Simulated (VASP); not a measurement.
# Sr3Ca (Pm-3m) in VASP: single point with r2SCAN

Aim: the single point of Sr3Ca with r2SCAN.

Program: VASP 6.6.1. These are calculated values, not measurements. Logs are shortened: lines on timing, memory, paths and dates and some standing lists are left out, and cuts for length are marked.

## (1) The cell of the first run

Symmetry: Pm-3m, No. 221, cubic system. The conventional cell has a = 5.982 Å, b = 5.982 Å, c = 5.982 Å, α = 90.00°, β = 90.00°, γ = 90.00°. Ca (site symmetry m-3m) has 12 Sr at 4.23 Å within 5.5 Å. Sr (site symmetry 4/mmm) has 4 Ca at 4.23 Å and 8 Sr at 4.23 Å within 5.5 Å.

## (2) Single point, r2SCAN

Contents of POSCAR:

```
Sr3Ca
1.0
    5.9818353889      0.0000000000      0.0000000000
    0.0000000000      5.9818353889      0.0000000000
    0.0000000000      0.0000000000      5.9818353889
Ca Sr
1 3
Direct
    0.0000000000      0.0000000000      0.0000000000
    0.0000000000      0.5000000000      0.5000000000
    0.5000000000      0.0000000000      0.5000000000
    0.5000000000      0.5000000000      0.0000000000
```

Contents of INCAR.step1:

```
PREC = Accurate ; ENCUT = 520
ISMEAR = 0 ; SIGMA = 0.1
LREAL = F ; LASPH = T
NELM = 80 ; NBANDS = 28
GGA = PE ; ALGO = Normal
EDIFF = 1E-4 ; LWAVE = T
LCHARG = F
```

Contents of INCAR.step2:

```
PREC = Accurate ; ENCUT = 520
EDIFF = 1E-6 ; ISMEAR = 0
SIGMA = 0.1 ; LREAL = F
LASPH = T ; NELM = 80
ALGO = Normal ; ISIF = 2
LWAVE = F ; LCHARG = T
METAGGA = R2SCAN ; LMIXTAU = T
LELF = T ; LVHAR = T
NBANDS = 28 ; ISTART = 1
```

Contents of KPOINTS:

```
Automatic mesh
0
Gamma
  4 4 4
```

Potentials or basis: VASP PAW PBE potentials, release 64 (Ca_sv, Sr_sv).

Run with:

```console
> cat potpaw_PBE.64/Ca_sv/POTCAR potpaw_PBE.64/Sr_sv/POTCAR > POTCAR
> cp INCAR.step1 INCAR
> mpirun -np 1 vasp_std > vasp.out
> cp INCAR.step2 INCAR
> mpirun -np 1 vasp_std > vasp.out
```

OUTCAR:

```text
PREC = Accurate
   ENCUT = 520
   EDIFF = 1E-6
   ISMEAR = 0
   LREAL = F
   LASPH = T
   NELM = 80
   ISIF = 2
   METAGGA = R2SCAN
   ISTART = 1

 ion  position               nearest neighbor table
   1  0.000  0.000  0.000-
   2  0.000  0.500  0.500-   3 4.23   4 4.23   4 4.23   3 4.23   3 4.23   4 4.23   4 4.23   3 4.23

   3  0.500  0.000  0.500-   2 4.23   4 4.23   4 4.23   2 4.23   4 4.23   4 4.23   2 4.23   2 4.23

   4  0.500  0.500  0.000-   2 4.23   3 4.23   2 4.23   3 4.23   3 4.23   3 4.23   2 4.23   2 4.23

  LATTYP: Found a simple cubic cell.
 ALAT       =     5.9818353889

  Lattice vectors:

 A1 = (   5.9818353889,   0.0000000000,   0.0000000000)
 A2 = (   0.0000000000,   5.9818353889,   0.0000000000)
 A3 = (   0.0000000000,   0.0000000000,   5.9818353889)

Analysis of symmetry for initial positions (statically):
=====================================================================
 Subroutine PRICEL returns:
 Original cell was already a primitive cell.

 Routine SETGRP: Setting up the symmetry group for a
 simple cubic supercell.

 Subroutine GETGRP returns: Found 48 space group operations
 (whereof 48 operations were pure point group operations)
 out of a pool of 48 trial point group operations.

The static configuration has the point symmetry O_h .

Analysis of symmetry for dynamics (positions and initial velocities):
=====================================================================
 Subroutine PRICEL returns:
 Original cell was already a primitive cell.

 Routine SETGRP: Setting up the symmetry group for a
 simple cubic supercell.

 Subroutine GETGRP returns: Found 48 space group operations
 (whereof 48 operations were pure point group operations)
 out of a pool of 48 trial point group operations.

The dynamic configuration has the point symmetry O_h .

 Subroutine INISYM returns: Found 48 space group operations
 (whereof 48 operations are pure point group operations),
 and found     1 'primitive' translations

----------------------------------------------------------------------------------------

                                     Primitive cell

  volume of cell :     214.0442

  direct lattice vectors                    reciprocal lattice vectors
     5.981835389  0.000000000  0.000000000     0.167172771  0.000000000  0.000000000
     0.000000000  5.981835389  0.000000000     0.000000000  0.167172771  0.000000000
     0.000000000  0.000000000  5.981835389     0.000000000  0.000000000  0.167172771

  length of vectors
     5.981835389  5.981835389  5.981835389     0.167172771  0.167172771  0.167172771

  position of ions in fractional coordinates (direct lattice)
     0.000000000  0.000000000  0.000000000
     0.000000000  0.500000000  0.500000000
     0.500000000  0.000000000  0.500000000
     0.500000000  0.500000000  0.000000000

  ion indices of the primitive-cell ions
   primitive index   ion index
                 1           1
                 2           2
                 3           3
                 4           4

----------------------------------------------------------------------------------------

 KPOINTS: Automatic mesh

Automatic generation of k-mesh.
 Grid dimensions read from file:
 generate k-points for:    4    4    4

 Generating k-lattice:

  Cartesian coordinates                     Fractional coordinates (reciprocal lattice)
     0.041793193  0.000000000  0.000000000     0.250000000  0.000000000  0.000000000
     0.000000000  0.041793193  0.000000000     0.000000000  0.250000000  0.000000000
     0.000000000  0.000000000  0.041793193     0.000000000  0.000000000  0.250000000

  Length of vectors
     0.041793193  0.041793193  0.041793193

  Shift w.r.t. Gamma in fractional coordinates (k-lattice)
     0.000000000  0.000000000  0.000000000

 Subroutine IBZKPT returns following result:
 ===========================================

 Found     10 irreducible k-points:

 Following reciprocal coordinates:
            Coordinates               Weight
  0.000000  0.000000  0.000000      1.000000
  0.250000  0.000000  0.000000      6.000000
  0.500000  0.000000  0.000000      3.000000
  0.250000  0.250000  0.000000     12.000000
  0.500000  0.250000  0.000000     12.000000
  0.500000  0.500000  0.000000      3.000000
  0.250000  0.250000  0.250000      8.000000
  0.500000  0.250000  0.250000     12.000000
  0.500000  0.500000  0.250000      6.000000
  0.500000  0.500000  0.500000      1.000000
   k-points           NKPTS =     10   k-points in BZ     NKDIM =     10   number of bands    NBANDS=     28
   number of dos      NEDOS =    301   number of ions     NIONS =      4
   total plane-waves  NPLWV = 110592
   dimension x,y,z NGX =    48 NGY =   48 NGZ =   48
   dimension x,y,z NGXF=    96 NGYF=   96 NGZF=   96
   ions per type =               1   3
   NGX,Y,Z   is equivalent  to a cutoff of  13.34, 13.34, 13.34 a.u.
   NGXF,Y,Z  is equivalent  to a cutoff of  26.68, 26.68, 26.68 a.u.
 SYSTEM =  unknown system
   PREC   = accura    normal or accurate (medium, high low for compatibility)
   ISTART =      1    job   : 0-new  1-cont  2-samecut
   ICHARG =      0    charge: 1-file 2-atom 10-const
   ISPIN  =      1    spin polarized calculation?
   LNONCOLLINEAR =      F non collinear calculations
   LSORBIT =      F    spin-orbit coupling
   LASPH  =      T    aspherical Exc in radial PAW
   ENCUT  =  520.0 eV  38.22 Ry    6.18 a.u.  11.12 11.12 11.12*2*pi/ulx,y,z
   NELM   =     80;   NELMIN=  2; NELMDL=  0     # of ELM steps
   EDIFF  = 0.1E-05   stopping-criterion for ELM
   LREAL  =      F    real-space projection
   EDIFFG = 0.1E-04   stopping-criterion for IOM
   NSW    =      0    number of steps for IOM
   IBRION =     -1    ionic relax: 0-MD 1-quasi-New 2-CG
   NFREE  =      0    steps in history (QN), initial steepest desc. (CG)
   ISIF   =      2    stress and relaxation
   ISYM   =      2    0-nonsym 1-usesym 2-fastsym
   POTIM  = 0.5000    time-step for ionic-motion
   TEBEG  =    0.0;   TEEND  =   0.0 temperature during run
   PSTRESS=    0.0 pullay stress
   NELECT =      40.0000    total number of electrons
   NUPDOWN=      -1.0000    fix difference up-down
   EMIN   =  10.00;   EMAX   =-10.00  energy-range for DOS
   EFERMI =   0.00;   METHOD = LEGACY
   ISMEAR =     0;   SIGMA  =   0.10  broadening in eV -4-tet -1-fermi 0-gaus
   EFERMI_NEDOS =   21; number of points for ismear=-14 and -15
   IALGO  =     38    algorithm
   IMIX   =      4    mixing-type and parameters
     AMIX     =   0.40;   BMIX     =  1.00
     AMIX_MAG =   1.60;   BMIX_MAG =  1.00
  volume/ion in A,a.u.               =      53.51       361.11
  Fermi-wavevector in a.u.,A,eV,Ry     =   0.935967  1.768720 11.919160  0.876034
  Thomas-Fermi vector in A             =   2.062928
   LORBIT       =      0    0 simple, 1 ext, 2 COOP (PROOUT), +10 PAW based schemes
   METAGGA = R2SCAN    functional components
   LHFCALC =     F    Hartree Fock is set to
   AEXX    =    0.0000 exact exchange contribution
   IVDW    =     0    specifies the selected vdW correction
   LEPSILON=     F    determine dielectric tensor
   LRPA    =     F    only Hartree local field effects (RPA)
 non-spin polarized calculation
 Gauss-broadening in eV      SIGMA  =   0.10
  energy-cutoff  :      520.00
  volume of cell :      214.04
 maximum number of plane-waves:      5832
 NGX is ok and might be reduce to    48
   NGX = 23   NGY = 23   NGZ = 23

 number of electron      40.0000000 magnetization

 Free energy of the ion-electron system (eV)
  ---------------------------------------------------
  ext. energy  EPLUGINS =         0.00000000
  ---------------------------------------------------
  free energy    TOTEN  =       -52.31397215 eV

  energy without entropy =      -52.27786649  energy(sigma->0) =      -52.29591932

 E-fermi :   1.4961     XC(G=0):  -7.7818

 val. band max:        1.4818231127   @ k =   0.5000   0.2500   0.2500
 cond. band min:       1.4978308172   @ k =   0.5000   0.2500   0.2500
 fundamental gap:      0.0160077045
 Fermi energy:         1.4960821985

 k-point     1 :       0.0000    0.0000    0.0000
  band No.  band energies     occupation
      1     -42.6621      2.00000
      2     -36.4189      2.00000
      3     -36.4018      2.00000
      4     -36.4018      2.00000
      5     -22.7467      2.00000
      6     -22.7467      2.00000
[... 20 lines left out ...]
     27       4.1718      0.00000
     28       4.1718      0.00000

 k-point     2 :       0.2500    0.0000    0.0000
  band No.  band energies     occupation
      1     -42.6621      2.00000
      2     -36.4167      2.00000
      3     -36.4040      2.00000
      4     -36.4018      2.00000
      5     -22.7468      2.00000
      6     -22.7467      2.00000
[... 20 lines left out ...]
     27       3.7397      0.00000
     28       4.3147      0.00000

 k-point     3 :       0.5000    0.0000    0.0000
  band No.  band energies     occupation
      1     -42.6621      2.00000
      2     -36.4132      2.00000
      3     -36.4075      2.00000
      4     -36.4018      2.00000
      5     -22.7469      2.00000
      6     -22.7466      2.00000
[... 20 lines left out ...]
     27       3.7821      0.00000
     28       4.0454      0.00000

 k-point     4 :       0.2500    0.2500    0.0000
  band No.  band energies     occupation
      1     -42.6621      2.00000
      2     -36.4148      2.00000
      3     -36.4046      2.00000
      4     -36.4030      2.00000
      5     -22.7469      2.00000
      6     -22.7468      2.00000
[... 20 lines left out ...]
     27       3.4149      0.00000
     28       4.1817      0.00000

 k-point     5 :       0.5000    0.2500    0.0000
  band No.  band energies     occupation
      1     -42.6621      2.00000
      2     -36.4115      2.00000
      3     -36.4075      2.00000
      4     -36.4034      2.00000
      5     -22.7470      2.00000
      6     -22.7468      2.00000
[... 20 lines left out ...]
     27       3.6023      0.00000
     28       3.6967      0.00000

 k-point     6 :       0.5000    0.5000    0.0000
  band No.  band energies     occupation
      1     -42.6621      2.00000
      2     -36.4074      2.00000
      3     -36.4074      2.00000
      4     -36.4074      2.00000
      5     -22.7471      2.00000
      6     -22.7471      2.00000
[... 20 lines left out ...]
     27       3.0342      0.00000
     28       3.0342      0.00000

 k-point     7 :       0.2500    0.2500    0.2500
  band No.  band energies     occupation
      1     -42.6621      2.00000
      2     -36.4131      2.00000
      3     -36.4046      2.00000
      4     -36.4046      2.00000
      5     -22.7469      2.00000
      6     -22.7469      2.00000
[... 20 lines left out ...]
     27       3.0590      0.00000
     28       4.3081      0.00000

 k-point     8 :       0.5000    0.2500    0.2500
  band No.  band energies     occupation
      1     -42.6621      2.00000
      2     -36.4103      2.00000
      3     -36.4074      2.00000
      4     -36.4046      2.00000
      5     -22.7471      2.00000
      6     -22.7469      2.00000
[... 20 lines left out ...]
     27       3.7551      0.00000
     28       3.9167      0.00000

 k-point     9 :       0.5000    0.5000    0.2500
  band No.  band energies     occupation
      1     -42.6621      2.00000
      2     -36.4074      2.00000
      3     -36.4074      2.00000
      4     -36.4074      2.00000
      5     -22.7471      2.00000
      6     -22.7471      2.00000
[... 20 lines left out ...]
     27       3.7121      0.00000
     28       3.7121      0.00000

 k-point    10 :       0.5000    0.5000    0.5000
  band No.  band energies     occupation
      1     -42.6621      2.00000
      2     -36.4074      2.00000
      3     -36.4074      2.00000
      4     -36.4074      2.00000
      5     -22.7472      2.00000
      6     -22.7472      2.00000
[... 20 lines left out ...]
     27       3.9777      0.00000
     28       3.9778      0.00000

------------------------ aborting loop because EDIFF is reached ----------------------------------------

  FORCE on cell =-STRESS in cart. coord.  units (eV):
  Direction    XX          YY          ZZ          XY          YZ          ZX
  --------------------------------------------------------------------------------------
  -------------------------------------------------------------------------------------
  Total        0.0293849      0.0293849      0.0293849      0.0000000      0.0000000     -0.0000000
  in kB        0.2199539      0.2199539      0.2199539      0.0000000      0.0000000     -0.0000000
  external PRESSURE =       0.2199539 kB  Pullay stress =       0.0000000 kB

 VOLUME and BASIS-vectors are now :
 -----------------------------------------------------------------------------
  energy-cutoff  :      520.00
  volume of cell :      214.04
      direct lattice vectors                 reciprocal lattice vectors
     5.981835389  0.000000000  0.000000000     0.167172771  0.000000000  0.000000000
     0.000000000  5.981835389  0.000000000     0.000000000  0.167172771  0.000000000
     0.000000000  0.000000000  5.981835389     0.000000000  0.000000000  0.167172771

 POSITION                                       TOTAL-FORCE (eV/Angst)
 -----------------------------------------------------------------------------------
      0.00000      0.00000      0.00000         0.000000      0.000000      0.000000
      0.00000      2.99092      2.99092         0.000000      0.000000      0.000000
      2.99092      0.00000      2.99092         0.000000      0.000000      0.000000
      2.99092      2.99092      0.00000         0.000000      0.000000      0.000000
 -----------------------------------------------------------------------------------
    total drift:                                0.000000     -0.000000     -0.000000

  FREE ENERGIE OF THE ION-ELECTRON SYSTEM (eV)
  ---------------------------------------------------
  free  energy   TOTEN  =       -52.3139721538 eV

  energy  without entropy=      -52.2778664926  energy(sigma->0) =      -52.29591932
```

It took 3.5 min on 1 thread of Intel Xeon Platinum 8259CL at 2.50GHz (Skylake/Cascade Lake), shared host; peak memory 0.39 GiB.

Results:

```yaml
Free_energy: -52.3140 eV
Pressure: 0.0 GPa
Band_gap_on_the_k_mesh: zero (bands 20 and 21 overlap by 0.44 eV)
```

Levels at points of the mesh, in eV from the Fermi level:
```csv
k point,band 17,band 18,band 19,band 20,band 21,band 22,band 23,band 24
"(0.00, 0.00, 0.00)",-3.81,-0.65,-0.36,-0.36,0.65,0.65,0.65,1.01
"(0.50, 0.00, 0.00)",-2.53,-2.50,0.10,0.34,0.64,0.64,0.90,0.90
"(0.50, 0.50, 0.00)",-1.51,-1.42,-1.42,-1.25,0.83,1.11,1.15,1.15
"(0.50, 0.50, 0.50)",-1.23,-0.86,-0.86,-0.86,-0.10,-0.10,-0.10,0.09
```

Caveat: the PAW data sets were made with another functional, which shifts forces and pressure a little.
